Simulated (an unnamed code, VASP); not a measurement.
# SiC (wurtzite SiC, size series) in two plane-wave programs

Wanted: the spread between two codes on one cell, functional and k mesh. Of the first pair: The structure shown is the start of the unnamed-code relaxation below; VASP solves that cell, so the two are compared at the walk's first step.

Main program and level: unnamed code; plane waves, with VASP 6.6.1 beside it; PBE.

**1. The structure**

It takes space group P6_3mc (No. 186, hexagonal). The conventional cell has a = 3.076 Å, b = 3.076 Å, c = 5.048 Å, α = 90.00°, β = 90.00°, γ = 120.00°. Nearest to Si lie 4 C at 1.88 to 1.89 Å. C has 4 Si at 1.88 to 1.89 Å nearest. As first built, before any earlier steps moved the atoms or strained the cell (in the runner's words): wurtzite SiC (a = 3.076 A, c = 5.048 A), 3 x 3 x 1 conventional cells; ideal positions. Farther neighbours are not listed.

**2. The unnamed code: relaxation, PBE**

The unnamed code runs on its default PAW (the set named soft_2) files.

The two programs are compared at the cell with which this relaxation starts, whose forces are those of its first step.

Contents of input.yaml:

```yaml
crystal:
  lattice:
    - [9.228, 0.0, 0.0]
    - [-4.614, 7.99168, 0.0]
    - [0.0, 0.0, 5.048]
  atoms:
    - { symbol: Si, position: [0.0, 0.0, 0.0] }
    - { symbol: C, position: [0.11111, 0.22222, 0.125] }
    - { symbol: Si, position: [0.11111, 0.22222, 0.5] }
    - { symbol: C, position: [0.0, 0.0, 0.625] }
    - { symbol: Si, position: [0.0, 0.33333, 0.0] }
    - { symbol: C, position: [0.11111, 0.55556, 0.125] }
    - { symbol: Si, position: [0.11111, 0.55556, 0.5] }
    - { symbol: C, position: [0.0, 0.33333, 0.625] }
    - { symbol: Si, position: [0.0, 0.66667, 0.0] }
    - { symbol: C, position: [0.11111, 0.88889, 0.125] }
    - { symbol: Si, position: [0.11111, 0.88889, 0.5] }
    - { symbol: C, position: [0.0, 0.66667, 0.625] }
    - { symbol: Si, position: [0.33333, 0.0, 0.0] }
    - { symbol: C, position: [0.44444, 0.22222, 0.125] }
    - { symbol: Si, position: [0.44444, 0.22222, 0.5] }
    - { symbol: C, position: [0.33333, 0.0, 0.625] }
    - { symbol: Si, position: [0.33333, 0.33333, 0.0] }
    - { symbol: C, position: [0.44444, 0.55556, 0.125] }
    - { symbol: Si, position: [0.44444, 0.55556, 0.5] }
    - { symbol: C, position: [0.33333, 0.33333, 0.625] }
    - { symbol: Si, position: [0.33333, 0.66667, 0.0] }
    - { symbol: C, position: [0.44444, 0.88889, 0.125] }
    - { symbol: Si, position: [0.44444, 0.88889, 0.5] }
    - { symbol: C, position: [0.33333, 0.66667, 0.625] }
    - { symbol: Si, position: [0.66667, 0.0, 0.0] }
    - { symbol: C, position: [0.77778, 0.22222, 0.125] }
    - { symbol: Si, position: [0.77778, 0.22222, 0.5] }
    - { symbol: C, position: [0.66667, 0.0, 0.625] }
    - { symbol: Si, position: [0.66667, 0.33333, 0.0] }
    - { symbol: C, position: [0.77778, 0.55556, 0.125] }
    - { symbol: Si, position: [0.77778, 0.55556, 0.5] }
    - { symbol: C, position: [0.66667, 0.33333, 0.625] }
    - { symbol: Si, position: [0.66667, 0.66667, 0.0] }
    - { symbol: C, position: [0.77778, 0.88889, 0.125] }
    - { symbol: Si, position: [0.77778, 0.88889, 0.5] }
    - { symbol: C, position: [0.66667, 0.66667, 0.625] }
kpoints:
  mp_grid: { grid: [1, 1, 2] }
hamiltonian:
  xc: pbe
scf:
  occupations: { method: fixed }
output:
  forces: true
relax:
  f_tol: 0.05
  max_steps: 200
  cell: {}
```

Run with:

```sh
$ dft run input.yaml --threads 4 --pin off --max-ram 8192MiB --backend cpu --events-out ev --progress --plain --runs-dir out
```

Numbers of over 12 decimals in the logs are rounded to 6 here.

Log:

```text
Warning: the atoms were moved onto the symmetric positions of the space group found under crystal.symmetry.tolerance 1.0e-5 (fractional; no operation is sought that the atoms, as they stand in a round, miss by more than twice it, and no atom is moved by as much as it), and the run uses the moved positions. Before a round's move an operation carried an atom to 1.08e-4 Å from where it should land, the largest such dist [...]
[...]
Crystal: 36 atoms, lattice volume = 379.351 Å³
automatic band count: iteration 1 solves 88 bands in place of 108: the levels show a gap, and the empty bands left out lie too high to hold charge; the band table lists the bands solved (type scf.n_extra_bands for more)
relax step   7: F+E_penalty+E_count = -15964.31156682 eV  Δ(F+E_penalty+E_count) = +1.678e-4 eV  max|allowed force component| = 1.328e-5 eV/Å  Δτ_max = 0.0000 Å  P = +0.000 GPa  Ω = 379.351 Å³  energy of the carried Pulay correction = -1.886e-4 eV  (4 SCF iters, dr2 threshold 1.24e-8 eV, accepted)
iter 1 solved again at ethr=3.83e-8 eV; its pass at ethr=3.10e-3 eV (dr2=5.51e-5 eV) is discarded
SCF iter   1: F=—  HF=-15964.310986 eV  |F-HF|=—  |Δ(HF+E_count)|=         —  Δρ=3.47e-6  dr2=2.46e-8  ethr=3.83e-8  ⟨swp⟩=4.0  Hψ=1329  notcnv=0  defer=58
preconditioner: auto → Resta (q_TF=auto, 2.322 Å⁻¹)  ε∞=4.9  [insulator: Δε(μ)=2.330 eV  Ē_g=11.577 eV  n_scr=68 (ndim 8)  ℏωp=22.9 eV  f_vac=0.000  ε∞_Penn≈4.9]
SCF iter   2: F=—  HF=-15964.311567 eV  |F-HF|=—  |Δ(HF+E_count)|=   5.81e-4  Δρ=2.16e-6  dr2=8.73e-9  ethr=1.71e-11  ⟨swp⟩=3.0  Hψ=414  notcnv=0  defer=58
SCF iter   3: F=—  HF=-15964.311567 eV  |F-HF|=—  |Δ(HF+E_count)|=  8.60e-10  Δρ=1.46e-6  dr2=3.76e-9  ethr=6.06e-12  ⟨swp⟩=1.0  Hψ=164  notcnv=0  defer=58
SCF iter   4: F=-15964.311567 eV  HF=-15964.311567 eV  |F-HF|=1.53e-10  |Δ(HF+E_count)|=   1.88e-9  Δρ=2.78e-7  dr2=2.01e-10  ethr=1.00e-12  ⟨swp⟩=2.5  Hψ=682  notcnv=0
SCF 8 converged in 4 iterations: F = -15964.311567 eV  dr2 = 2.01e-10
relax step   8: F+E_penalty+E_count = -15964.31156683 eV  Δ(F+E_penalty+E_count) = -1.879e-9 eV  max|allowed force component| = 1.446e-5 eV/Å  Δτ_max = 0.0000 Å  P = +0.001 GPa  Ω = 379.351 Å³  stress off target by 8.30e-4 GPa  SCF on the basis re-selected at this cell (its energy is not comparable with the rows above)  (4 SCF iters)
basis re-selected at this cell: Δ(F+E_penalty+E_count) = -1.879e-9 eV, ΔP = +0.000 GPa vs the last step (what re-selecting the basis moved, of the pressure what is left beyond the Pulay correction that the steps carried, after the strain that the cell walked since its last selection, with what the two solves' SCF thresholds leave and, on support functions, any second-order correction that the steps lacked; it is no m [...]
SCF converged after 4 iterations
Free energy (F): -15964.311567 eV
Harris-Foulkes:  -15964.311567 eV  (|F-HF|=1.53e-10)
Internal energy: -15964.311567 eV  (E = F + TS)
E sigma→0 (E₀):  -15964.311567 eV
Fermi energy:    9.470785 eV
--- Per-component energies (eV) ---
  E_band       = 503.945010
  E_kinetic    = 2443.463130
  E_local      = -1931.412912  (includes V_loc(G=0)·N_el)
  E_nonlocal   = 924.356262
  E_hartree    = 598.372084
  E_xc         = -1894.124429
  E_vxc        = -1962.453952  (∫ρ·V_xc dr)
  E_paw        = -11018.059334  (= ΣΔE_a)
  E_vpaw       = -166.752339  (= ΣTr[D̂ρ^β])
  E_aug_tail   = 0.000224  (compensation charges beyond the density's cutoff)
  E_ewald      = -5086.906591
  E_smearing   = -0.000000  (= −TS)
  E_closure    = -0.000000  (closes the sum)
  Σ components = -15964.311567   (vs F -15964.311567, Δ=0.00e0)
--- Forces (eV/Å), atoms counted from 1 ---
  atom   1  Si    -0.00000000     0.00000000     0.00001515
  atom   2  C      0.00000000    -0.00000000    -0.00001377
  atom   3  Si    -0.00000000     0.00000000     0.00001515
  atom   4  C      0.00000000    -0.00000000    -0.00001377
  atom   5  Si    -0.00000000     0.00000000     0.00001515
  atom   6  C      0.00000000    -0.00000000    -0.00001377
  atom   7  Si    -0.00000000     0.00000000     0.00001515
  atom   8  C      0.00000000    -0.00000000    -0.00001377
  atom   9  Si    -0.00000000     0.00000000     0.00001515
  atom  10  C      0.00000000    -0.00000000    -0.00001377
  atom  11  Si    -0.00000000     0.00000000     0.00001515
  atom  12  C      0.00000000    -0.00000000    -0.00001377
  atom  13  Si    -0.00000000     0.00000000     0.00001515
  atom  14  C      0.00000000    -0.00000000    -0.00001377
  atom  15  Si    -0.00000000     0.00000000     0.00001515
  atom  16  C      0.00000000    -0.00000000    -0.00001377
  atom  17  Si    -0.00000000     0.00000000     0.00001515
  atom  18  C      0.00000000    -0.00000000    -0.00001377
  atom  19  Si    -0.00000000     0.00000000     0.00001515
  atom  20  C      0.00000000    -0.00000000    -0.00001377
  atom  21  Si    -0.00000000     0.00000000     0.00001515
  atom  22  C      0.00000000    -0.00000000    -0.00001377
  atom  23  Si    -0.00000000     0.00000000     0.00001515
  atom  24  C      0.00000000    -0.00000000    -0.00001377
[...]
atom  29  Si    -0.00000000     0.00000000     0.00001515
  atom  30  C      0.00000000    -0.00000000    -0.00001377
  atom  31  Si    -0.00000000     0.00000000     0.00001515
  atom  32  C      0.00000000    -0.00000000    -0.00001377
  atom  33  Si    -0.00000000     0.00000000     0.00001515
  atom  34  C      0.00000000    -0.00000000    -0.00001377
  atom  35  Si    -0.00000000     0.00000000     0.00001515
  atom  36  C      0.00000000    -0.00000000    -0.00001377
  max |Σ_I F_I| component: 2.49e-5 eV/Å
--- Stress (GPa, compression-positive) ---
        0.000339       0.000000      -0.000000
        0.000000       0.000339       0.000000
       -0.000000       0.000000       0.000830
  P = ⅓ Tr σ = 0.0005 GPa (0.005 kbar)
--- Relaxed structure (6 steps of the walk, 6 accepted, 2 SCFs on fresh bases) ---
  F+E_penalty+E_count = -15964.31156683 eV   max|allowed force component| = 1.446e-5 eV/Å   (the final SCF, on the basis selected at the relaxed cell)
  cell:  # Å, volume = 379.3511 Å³
    - [9.311080, 0, 0]
    - [-4.655540, 8.063632, 1.4646364363719581e-18]
    - [0, 9.251476045768494e-19, 5.052550]
  atoms:
    - { symbol: Si, position: [-3.774296009830191e-17, -1.8990728438873317e-17, 0.0016998] }
    - { symbol: C, position: [0.111111, 0.222222, 0.123300] }
    - { symbol: Si, position: [0.111111, 0.222222, 0.501700] }
    - { symbol: C, position: [-3.776282736936729e-17, -1.9030462981004074e-17, 0.623300] }
    - { symbol: Si, position: [0, 0.333333, 0.0016998] }
    - { symbol: C, position: [0.111111, 0.555556, 0.123300] }
    - { symbol: Si, position: [0.111111, 0.555556, 0.501700] }
    - { symbol: C, position: [0, 0.333333, 0.623300] }
    - { symbol: Si, position: [0, 0.666667, 0.0016998] }
    - { symbol: C, position: [0.111111, 0.888889, 0.123300] }
    - { symbol: Si, position: [0.111111, 0.888889, 0.501700] }
    - { symbol: C, position: [0, 0.666667, 0.623300] }
    - { symbol: Si, position: [0.333333, -1.8990728438873317e-17, 0.0016998] }
    - { symbol: C, position: [0.444444, 0.222222, 0.123300] }
    - { symbol: Si, position: [0.444444, 0.222222, 0.501700] }
    - { symbol: C, position: [0.333333, -1.9030462981004074e-17, 0.623300] }
    - { symbol: Si, position: [0.333333, 0.333333, 0.0016998] }
    - { symbol: C, position: [0.444444, 0.555556, 0.123300] }
    - { symbol: Si, position: [0.444444, 0.555556, 0.501700] }
    - { symbol: C, position: [0.333333, 0.333333, 0.623300] }
    - { symbol: Si, position: [0.333333, 0.666667, 0.0016998] }
    - { symbol: C, position: [0.444444, 0.888889, 0.123300] }
    - { symbol: Si, position: [0.444444, 0.888889, 0.501700] }
    - { symbol: C, position: [0.333333, 0.666667, 0.623300] }
    - { symbol: Si, position: [0.666667, -1.8990728438873317e-17, 0.0016998] }
    - { symbol: C, position: [0.777778, 0.222222, 0.123300] }
    - { symbol: Si, position: [0.777778, 0.222222, 0.501700] }
    - { symbol: C, position: [0.666667, -1.9030462981004077e-17, 0.623300] }
    - { symbol: Si, position: [0.666667, 0.333333, 0.0016998] }
    - { symbol: C, position: [0.777778, 0.555556, 0.123300] }
    - { symbol: Si, position: [0.777778, 0.555556, 0.501700] }
    - { symbol: C, position: [0.666667, 0.333333, 0.623300] }
    - { symbol: Si, position: [0.666667, 0.666667, 0.0016998] }
    - { symbol: C, position: [0.777778, 0.888889, 0.123300] }
    - { symbol: Si, position: [0.777778, 0.888889, 0.501700] }
    - { symbol: C, position: [0.666667, 0.666667, 0.623300] }
```

Elapsed: 7.2 s, on 4 threads of Arm Neoverse V2, shared host; peak memory 0.74 GiB.

**3. VASP: single point, PBE, start cell, pair 1**

The same cell, functional and mesh now go to VASP, with its own data sets.

Lines of VASP's logs that name or quote its potential files are left out.

Contents of INCAR:

```
SYSTEM = SiC
PREC = Accurate
ENCUT = 520
EDIFF = 1E-06
NELM = 120
ISMEAR = 0
SIGMA = 0.01
LREAL = Auto
ALGO = Normal
GGA = PE
NBANDS = 100
LORBIT = 11
LWAVE = .FALSE.
LCHARG = .FALSE.
ISIF = 2
LASPH = .TRUE.
GGA_COMPAT = .FALSE.
EFERMI = MIDGAP
KPAR = 2
```

Contents of POSCAR:

```
SiC
1.0
    9.2279990000      0.0000000000      0.0000000000
   -4.6139990000      7.9916810000      0.0000000000
    0.0000000000      0.0000000000      5.0480000000
Si C
18 18
Direct
    0.0000000000      0.0000000000      0.0000000000
    0.1111092777      0.2222185795      0.5000000000
    0.0000003601      0.3333341258      0.0000000000
    0.1111096379      0.5555527054      0.5000000000
    0.0000007202      0.6666682516      0.0000000000
    0.1111099980      0.8888868312      0.5000000000
    0.3333333695      0.0000000000      0.0000000000
    0.4444426472      0.2222185795      0.5000000000
    0.3333337296      0.3333341258      0.0000000000
    0.4444430073      0.5555527054      0.5000000000
    0.3333340897      0.6666682516      0.0000000000
    0.4444433674      0.8888868312      0.5000000000
    0.6666667389      0.0000000000      0.0000000000
    0.7777760166      0.2222185795      0.5000000000
    0.6666670990      0.3333341258      0.0000000000
    0.7777763768      0.5555527054      0.5000000000
    0.6666674592      0.6666682516      0.0000000000
    0.7777767369      0.8888868312      0.5000000000
    0.1111092777      0.2222185795      0.1250000000
    0.0000000000      0.0000000000      0.6250000000
    0.1111096379      0.5555527054      0.1250000000
    0.0000003601      0.3333341258      0.6250000000
    0.1111099980      0.8888868312      0.1250000000
    0.0000007202      0.6666682516      0.6250000000
    0.4444426472      0.2222185795      0.1250000000
    0.3333333695      0.0000000000      0.6250000000
    0.4444430073      0.5555527054      0.1250000000
    0.3333337296      0.3333341258      0.6250000000
    0.4444433674      0.8888868312      0.1250000000
    0.3333340897      0.6666682516      0.6250000000
    0.7777760166      0.2222185795      0.1250000000
    0.6666667389      0.0000000000      0.6250000000
    0.7777763768      0.5555527054      0.1250000000
    0.6666670990      0.3333341258      0.6250000000
    0.7777767369      0.8888868312      0.1250000000
    0.6666674592      0.6666682516      0.6250000000
```

Contents of KPOINTS:

```
Automatic mesh
0
Gamma
1 1 2
0 0 0
```

Potentials, in the order of the species: Si and C (PBE family, release 64).

Run with:

```sh
$ mpirun -np 4 vasp_std
```

Log:

```text
[banner, memory and clock lines left out]
running    4 mpi-ranks, on    1 nodes
[...]
LDA part: xc-table for (Slater+PW92), standard interpolation
 POSCAR, INCAR and KPOINTS ok, starting setup
[...]
entering main loop
       N       E                     dE             d eps       ncg     rms          rms(c)
DAV:   1     0.433952995449E+03    0.43395E+03   -0.65722E+04   400   0.130E+03
DAV:   2    -0.254275513318E+03   -0.68823E+03   -0.64261E+03   504   0.229E+02
DAV:   3    -0.301011797314E+03   -0.46736E+02   -0.46274E+02   496   0.563E+01
DAV:   4    -0.301973181801E+03   -0.96138E+00   -0.95819E+00   480   0.884E+00
[...]
DAV:  12    -0.266388136224E+03   -0.81517E-05   -0.46875E-05   496   0.175E-02    0.109E-02
DAV:  13    -0.266388142605E+03   -0.63812E-05   -0.43729E-06   444   0.607E-03    0.940E-03
DAV:  14    -0.266388141956E+03    0.64895E-06   -0.16262E-07   272   0.130E-03
   1 F= -.26638814E+03 E0= -.26638814E+03  d E =0.000000E+00
```

From OUTCAR (step 3):

```text
  Total       11.9489950     11.9489933      5.0909420      0.0000007      0.0000000      0.0000000
  in kB       51.4253120     51.4253048     21.9100668      0.0000032      0.0000000      0.0000000
  external PRESSURE =      41.5868946 kB  Pullay stress =       0.0000000 kB

 POSITION                                       TOTAL-FORCE (eV/Angst)
 -----------------------------------------------------------------------------------
      0.00000      0.00000      0.00000        -0.000000      0.000000      0.234921
     -0.00000      1.77590      2.52400        -0.000000      0.000000      0.234921
     -1.53800      2.66390      0.00000         0.000000      0.000000      0.234921
     -1.53800      4.43980      2.52400        -0.000000      0.000000      0.234921
     -3.07600      5.32780      0.00000        -0.000000      0.000000      0.234921
     -3.07600      7.10370      2.52400         0.000000      0.000000      0.234921
      3.07600      0.00000      0.00000        -0.000000      0.000000      0.234921
      3.07600      1.77590      2.52400        -0.000000      0.000000      0.234921
      1.53800      2.66390      0.00000         0.000000      0.000000      0.234921
      1.53800      4.43980      2.52400        -0.000000      0.000000      0.234921
      0.00000      5.32780      0.00000        -0.000000     -0.000000      0.234921
     -0.00000      7.10370      2.52400        -0.000000      0.000000      0.234921
      6.15200      0.00000      0.00000        -0.000000      0.000000      0.234921
      6.15200      1.77590      2.52400        -0.000000      0.000000      0.234921
[...]
-----------------------------------------------------------------------------------
    total drift:                                0.000316      0.046820     -0.008989

  FREE ENERGIE OF THE ION-ELECTRON SYSTEM (eV)
  ---------------------------------------------------
  free  energy   TOTEN  =      -266.3881419560 eV

  energy  without entropy=     -266.3881419560  energy(sigma->0) =     -266.38814196

[... 3 further parts left out ...]
[key lines of the parts left out:]
E-fermi :   9.4463
```

The run ends at a pressure of 4.16 GPa, with forces up to 0.23 eV/Å.

**4. Differences**

Known differences besides the potentials themselves: fixed occupations in the unnamed code, narrow Gaussian smearing in VASP; the unnamed code takes its cutoff from its data sets, VASP runs at 520 eV. Total energies have different zeros and are not compared.

Forces on 7 of the 36 atoms, those with the largest forces and the largest differences (eV/Å; atoms numbered as in POSCAR):

| atom | unnamed code x, y, z | VASP x, y, z |
| --- | --- | --- |
| Si1 | 0.000, 0.000, 0.234 | 0.000, 0.000, 0.235 |
| Si2 | 0.000, 0.000, 0.234 | 0.000, 0.000, 0.235 |
| Si3 | 0.000, 0.000, 0.234 | 0.000, 0.000, 0.235 |
| Si4 | 0.000, 0.000, 0.234 | 0.000, 0.000, 0.235 |
| Si5 | 0.000, 0.000, 0.234 | 0.000, 0.000, 0.235 |
| Si6 | 0.000, 0.000, 0.234 | 0.000, 0.000, 0.235 |
| Si7 | 0.000, 0.000, 0.234 | 0.000, 0.000, 0.235 |

The forces differ by 0.4 meV/Å r.m.s., which is 0.3 % of the r.m.s. force of 0.136 eV/Å (both taken over all components).

**5. The unnamed code: relaxation, PBE**

This run makes the geometry at which the two programs are then compared. The cell compared in this pair holds 379.35 Å³, against 372.28 Å³ for the pair before.

The structure compared here is the end of the unnamed-code relaxation.

This is the run of step 2 again, met here at its other cell.

(Part 1 of 2 ends here.)

[Lines on the potential files, build, host, timing and source positions are cut from VASP's logs without a mark.]

[Logs are printed without paths, hosts, clocks, repeated set-up lines and the standing remarks that a program may print on its own settings, such as how far it seeks lower states.]

[Hosts, paths, dates, database ids (printed as entryN), source tags and the programs' standing remarks are cut or masked in the printed files.]

[VASP runs that did not converge can be left out without a line of their own.]
